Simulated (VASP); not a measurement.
# PbAu2 with r2SCAN + rVV10: from relaxation to properties, part 3 of 6

Aim: relax PbAu2 with r2SCAN + rVV10, compute its properties on that cell and hold them against experiment. The start is a cell from a database of measured crystal structures.

VASP 6.6.1; r2SCAN with rVV10; plane waves and PAW (Pb_d, Au).

So far. Step 2 (Relaxing cell and atoms (r2SCAN + rVV10)): It ends with forces that vanish by symmetry and a pressure of -0.01 GPa. The volume lies +2.9 % from that of the database's start. Step 3 (Second relaxation): It ends with forces that vanish by symmetry and a pressure of 0.04 GPa. The volume moved by under 0.01 %: the run met its threshold at the first step. The relaxed cell has a = 8.003 Å (conventional setting).

The database entry behind the starting cell is an old determination (1934), so it need not match the best structure at ambient conditions.

## Step 4: Density, ELF and potential (r2SCAN + rVV10)

The relaxed cell gets a fresh self-consistent run, on a basis set for its own volume, to fix the density and to check the remaining stress.

File INCAR:

```
SYSTEM = PbAu2
PREC = Accurate
ENCUT = 400
EDIFF = 1E-06
NELM = 100
ISMEAR = 1
SIGMA = 0.2
LREAL = .FALSE.
ALGO = Normal
METAGGA = R2SCAN
LUSE_VDW = .TRUE.
IVDW_NL = 2
BPARAM = 11.95
CPARAM = 0.0093
LASPH = .TRUE.
NBANDS = 44
LORBIT = 11
LWAVE = .FALSE.
LCHARG = .TRUE.
ISIF = 2
LELF = .TRUE.
LVHAR = .TRUE.
```

File POSCAR:

```
PbAu2
1.0
    0.0000000000      4.0015673368      4.0015673368
    4.0015673368      0.0000000000      4.0015673368
    4.0015673368      4.0015673368      0.0000000000
Pb Au
2 4
Direct
    0.0000000000      0.0000000000      0.0000000000
    0.2500000000      0.2500000000      0.2500000000
    0.6250000000      0.6250000000      0.6250000000
    0.1250000000      0.6250000000      0.6250000000
    0.6250000000      0.6250000000      0.1250000000
    0.6250000000      0.1250000000      0.6250000000
```

File KPOINTS:

```
Automatic mesh
0
Gamma
5 5 5
0 0 0
```

The projector-augmented-wave data sets are Pb_d and Au (PBE family, release 64).

Command:

```
mpirun -np 4 vasp_std
```

Output:

```text
[banner, memory and clock lines left out]
running    4 mpi-ranks, on    1 nodes
 distrk:  each k-point on    4 cores,    1 groups
 distr:  one band on    1 cores,    4 groups

 POSCAR found type information on POSCAR PbAu
 POSCAR found :  2 types and       6 ions
 [... a notice as in an earlier step ...]

 [... a notice as in an earlier step ...]

 LDA part: xc-table for (None), standard interpolation
 POSCAR, INCAR and KPOINTS ok, starting setup
 FFT: planning ... GRIDC
 FFT: planning ... GRID_SOFT
 FFT: planning ... GRID
 WAVECAR not read
 entering main loop
       N       E                     dE             d eps       ncg     rms          rms(c)
Total rVV10 correction in eV:      1.6744090    82.3488220
DAV:   1     0.415858337641E+03    0.41586E+03   -0.30038E+04   880   0.158E+03
DAV:   2    -0.262495406122E+03   -0.67835E+03   -0.65196E+03   948   0.448E+02
[... 1 cycle as in an earlier step ...]
DAV:   4    -0.336979116232E+03   -0.31933E+01   -0.31537E+01  1088   0.333E+01
DAV:   5    -0.337116723901E+03   -0.13761E+00   -0.13754E+00  1228   0.737E+00    0.150E+01
Total rVV10 correction in eV:      1.6011443    82.3488225
[... 1 cycle as in an earlier step ...]
Total rVV10 correction in eV:      1.6077508    82.3488225
DAV:   7    -0.313683832216E+03    0.19301E+00   -0.76810E-01  1040   0.551E+00    0.749E+00
Total rVV10 correction in eV:      1.6029641    82.3488225
DAV:   8    -0.313683577531E+03    0.25469E-03   -0.36779E-01   952   0.333E+00    0.773E-01
Total rVV10 correction in eV:      1.5969393    82.3488225
DAV:   9    -0.313670257207E+03    0.13320E-01   -0.61500E-02   988   0.156E+00    0.175E-01
Total rVV10 correction in eV:      1.5961633    82.3488225
DAV:  10    -0.313670819783E+03   -0.56258E-03   -0.36894E-03  1016   0.295E-01    0.854E-02
Total rVV10 correction in eV:      1.5953922    82.3488225
[... 1 cycle as in an earlier step ...]
Total rVV10 correction in eV:      1.5954161    82.3488225
DAV:  12    -0.313670951719E+03   -0.12080E-05   -0.40376E-05  1228   0.414E-02    0.128E-02
Total rVV10 correction in eV:      1.5954976    82.3488225
DAV:  13    -0.313670945334E+03    0.63851E-05   -0.15336E-05   952   0.283E-02    0.160E-03
Total rVV10 correction in eV:      1.5954902    82.3488225
DAV:  14    -0.313670944811E+03    0.52372E-06   -0.56603E-07   500   0.531E-03
Total rVV10 correction in eV:      1.5954852    82.3488225
Total rVV10 correction in eV:      1.5954895    82.3488225
   1 F= -.31367094E+03 E0= -.31367649E+03  d E =0.166386E-01
```

Run time: 38 s. Hardware: 4 MPI ranks of Intel Xeon 6975P-C (Granite Rapids), shared host; peak memory 0.94 GiB.

From OUTCAR (step 4):

```text
 Found     10 irreducible k-points:

   NELECT =      72.0000    total number of electrons

 E-fermi :   7.9674

  Total        0.0331593      0.0331593      0.0331593      0.0000000      0.0000000     -0.0000000
  in kB        0.4145673      0.4145673      0.4145673      0.0000000      0.0000000     -0.0000000
  external PRESSURE =       0.4145673 kB  Pullay stress =       0.0000000 kB

 POSITION                                       TOTAL-FORCE (eV/Angst)
 -----------------------------------------------------------------------------------
      0.00000      0.00000      0.00000        -0.000000      0.000000     -0.000000
      2.00078      2.00078      2.00078         0.000000     -0.000000      0.000000
      5.00196      5.00196      5.00196        -0.000000      0.000000     -0.000000
      5.00196      3.00118      3.00118        -0.000000      0.000000      0.000000
      3.00118      3.00118      5.00196        -0.000000      0.000000     -0.000000
      3.00118      5.00196      3.00118        -0.000000      0.000000      0.000000
 -----------------------------------------------------------------------------------
    total drift:                                0.000000      0.000000      0.000000

  FREE ENERGIE OF THE ION-ELECTRON SYSTEM (eV)
  ---------------------------------------------------
  free  energy   TOTEN  =      -313.6709448106 eV

  energy  without entropy=     -313.6875834351  energy(sigma->0) =     -313.67649102

[... 17 parts as in an earlier step ...]
```

This step gave:

```yaml
electronic_steps: 14
```

Valence electrons inside each PAW sphere by angular momentum. Sphere charges, by row:

| atom | s (e) | p (e) | d (e) | tot (e) |
| --- | --- | --- | --- | --- |
| Pb1 | 1.414 | 0.664 | 9.814 | 11.89 |
| Pb2 | 1.414 | 0.664 | 9.814 | 11.89 |
| Au3 | 0.595 | 0.321 | 8.764 | 9.68 |
| Au4 | 0.595 | 0.321 | 8.764 | 9.68 |
| Au5 | 0.595 | 0.321 | 8.764 | 9.68 |
| Au6 | 0.595 | 0.321 | 8.764 | 9.68 |

Electrostatic potential energy in the ac plane of a cell with a along [110], b along [-110] and c along [001] of the cube at fractional y = 0.000, with atoms of Pb and Au within 0.2 Å of it. With pseudopotentials it is smooth inside the atoms' cores, unlike the true potential.

Ten even steps from '_' (-80 eV) to '@' (3 eV), each cell a mean:
```
@@@@@@@@@@@@@@@@@@@@@@@@@@@@@@@@@@@@@@@@@@@@@@@@@@@@@@@@@@@@@@@@
@@@@@@@@@@@@@@@@@@@@@@@@@@@@@@@@@@@@@@@@@@@@@@@@@@@@@@@@@@@@@@@@
@@@@@@@@@@@@%%####%%@@@@@@@@@@@@@@@@@@@@@@@@%%####%%@@@@@@@@@@@@
@@@@@@@@@@%%++--::==##@@@@@@@@@@@@@@@@@@@@%%++--::==##@@@@@@@@@@
@@@@@@@@@@##::____..++%%@@@@@@@@@@@@@@@@@@##::____..++%%@@@@@@@@
@@@@@@@@@@##::______==%%@@@@@@@@@@@@@@@@@@##::______==%%@@@@@@@@
@@@@@@@@@@%%==..__::**@@@@@@@@@@@@@@@@@@@@%%==..__::**@@@@@@@@@@
%%@@@@@@@@@@##++==**%%@@@@@@@@@@%%@@@@@@@@@@##++==**%%@@@@@@@@@@
++**%%@@@@@@@@%%%%@@@@@@@@@@##++++**%%@@@@@@@@%%%%@@@@@@@@@@##++
__::**@@@@@@@@@@@@@@@@@@@@%%==..__::**@@@@@@@@@@@@@@@@@@@@%%==..
____==%%@@@@@@@@@@@@@@@@@@##::______==%%@@@@@@@@@@@@@@@@@@##::__
__..++%%@@@@@@@@@@@@@@@@@@##::____..++%%@@@@@@@@@@@@@@@@@@##::__
::==##@@@@@@@@@@@@@@@@@@@@%%++::::==##@@@@@@@@@@@@@@@@@@@@%%++::
##%%@@@@@@@@@@@@@@@@@@@@@@@@%%####%%@@@@@@@@@@@@@@@@@@@@@@@@%%##
@@@@@@@@@@@@@@@@@@@@@@@@@@@@@@@@@@@@@@@@@@@@@@@@@@@@@@@@@@@@@@@@
@@@@@@@@@@@@@@@@@@@@@@@@@@@@@@@@@@@@@@@@@@@@@@@@@@@@@@@@@@@@@@@@
@@@@%%####%%@@@@@@@@%%####%%@@@@@@@@%%####%%@@@@@@@@%%####%%@@@@
@@%%**----==##@@@@%%**----==##@@@@%%**----==##@@@@%%**----==##@@
@@##==::..::**@@@@##==::..::**@@@@##==::..::**@@@@##==::..::**@@
@@##==::..::**@@@@##==::..::**@@@@##==::..::**@@@@##==::..::**@@
@@%%**----==##@@@@%%**----==##@@@@%%**----==##@@@@%%**----==##@@
@@@@%%####%%@@@@@@@@%%####%%@@@@@@@@%%####%%@@@@@@@@%%####%%@@@@
```
Columns run along a (11.3 Å; values clipped at the 3rd and 97th percentile), rows up along c (8.0 Å), edges of the conventional cell, whose origin can differ from the input's. Atoms in or near the plane, at fractional coordinates: Pb at (0.00, 0.50), Pb at (0.50, 0.50), Pb at (0.25, 0.75), Pb at (0.75, 0.75), Au at (0.12, 0.12), Au at (0.62, 0.12), Au at (0.37, 0.12), Au at (0.87, 0.12).

ELF in the ac plane of a cell with a along [110], b along [-110] and c along [001] of the cube at fractional y = 0.000, with atoms of Pb and Au within 0.2 Å of it. It is the smooth field of the valence electrons, not physical close to the nuclei.

Values, 12 rows by 16 columns, each cell a mean:
```
0.23 0.22 0.22 0.20 0.20 0.22 0.22 0.22 0.23 0.22 0.22 0.20 0.20 0.22 0.22 0.22
0.23 0.18 0.22 0.40 0.41 0.27 0.17 0.22 0.23 0.18 0.22 0.40 0.41 0.27 0.17 0.22
0.21 0.16 0.35 0.28 0.25 0.39 0.18 0.20 0.21 0.16 0.35 0.28 0.25 0.39 0.18 0.20
0.19 0.15 0.34 0.33 0.28 0.40 0.16 0.18 0.19 0.15 0.34 0.33 0.28 0.40 0.16 0.18
0.42 0.29 0.20 0.36 0.38 0.23 0.23 0.42 0.42 0.29 0.20 0.36 0.38 0.23 0.23 0.42
0.27 0.40 0.17 0.17 0.17 0.15 0.36 0.29 0.27 0.40 0.17 0.17 0.17 0.15 0.36 0.29
0.28 0.38 0.17 0.21 0.22 0.17 0.33 0.32 0.28 0.38 0.17 0.21 0.22 0.17 0.33 0.32
0.37 0.22 0.17 0.22 0.23 0.18 0.20 0.35 0.37 0.22 0.17 0.22 0.23 0.18 0.20 0.35
0.19 0.26 0.26 0.23 0.22 0.25 0.27 0.21 0.19 0.26 0.26 0.23 0.22 0.25 0.27 0.21
0.27 0.24 0.18 0.27 0.25 0.22 0.20 0.29 0.27 0.24 0.18 0.27 0.25 0.22 0.20 0.29
0.28 0.10 0.06 0.28 0.28 0.10 0.06 0.28 0.28 0.10 0.06 0.28 0.28 0.10 0.06 0.28
0.24 0.26 0.27 0.28 0.26 0.29 0.25 0.26 0.24 0.26 0.27 0.28 0.26 0.29 0.25 0.26
```
Columns run along a (11.3 Å), rows up along c (8.0 Å), edges of the conventional cell, whose origin can differ from the input's. Atoms in or near the plane, at fractional coordinates: Pb at (0.00, 0.50), Pb at (0.50, 0.50), Pb at (0.25, 0.75), Pb at (0.75, 0.75), Au at (0.12, 0.12), Au at (0.62, 0.12), Au at (0.37, 0.12), Au at (0.87, 0.12).

Valence density in the ac plane of a cell with a along [110], b along [-110] and c along [001] of the cube at fractional y = 0.000, with atoms of Pb and Au within 0.2 Å of it. It is the smooth field of the valence electrons, not physical close to the nuclei.

Ten even steps from '_' (0.1 e/Å³) to '@' (7.6 e/Å³), each cell a mean:
```
________________________________________________________________
________________________________________________________________
________________________________________________________________
____________..----::________________________..----::____________
____________--##%%++..______________________--##%%++..__________
__________..==%%@@**::____________________..==%%@@**::__________
____________::++**--..______________________::++**--..__________
______________..::..__________________________..::..____________
....__________________________......__________________________..
++--..______________________::++++--..______________________::++
@@**::____________________..==%%@@**::____________________..==%%
%%++..______________________--##%%++..______________________--##
--::________________________..----::________________________..--
________________________________________________________________
________________________________________________________________
________________________________________________________________
______....____________....____________....____________....______
____..::--::________..::--::________..::--::________..::--::____
____::==++--..______::==++--..______::==++--..______::==++--..__
____::==++--..______::==++--..______::==++--..______::==++--..__
____..----::..______..----::..______..----::..______..----::..__
______....____________....____________....____________....______
```
Columns run along a (11.3 Å), rows up along c (8.0 Å), edges of the conventional cell, whose origin can differ from the input's. Atoms in or near the plane, at fractional coordinates: Pb at (0.00, 0.50), Pb at (0.50, 0.50), Pb at (0.25, 0.75), Pb at (0.75, 0.75), Au at (0.12, 0.12), Au at (0.62, 0.12), Au at (0.37, 0.12), Au at (0.87, 0.12).

In this run the pressure is 0.04 GPa, small enough to go on.

[end of part 3 of 6]

[Lines on the potential files, build, host, timing and source positions are cut from VASP's logs without a mark.]

[Logs are printed without paths, hosts, clocks, repeated set-up lines and the standing remarks that a program may print on its own settings, such as how far it seeks lower states.]

[Hosts, paths, dates, database ids (printed as entryN), source tags and the programs' standing remarks are cut or masked in the printed files.]

[A measured line is paired with the nearest computed mode of its activity, which favours agreement.]

[In band tables of VASP the shares of atoms and orbitals are scaled to a sum of 1 inside the atoms' spheres.]
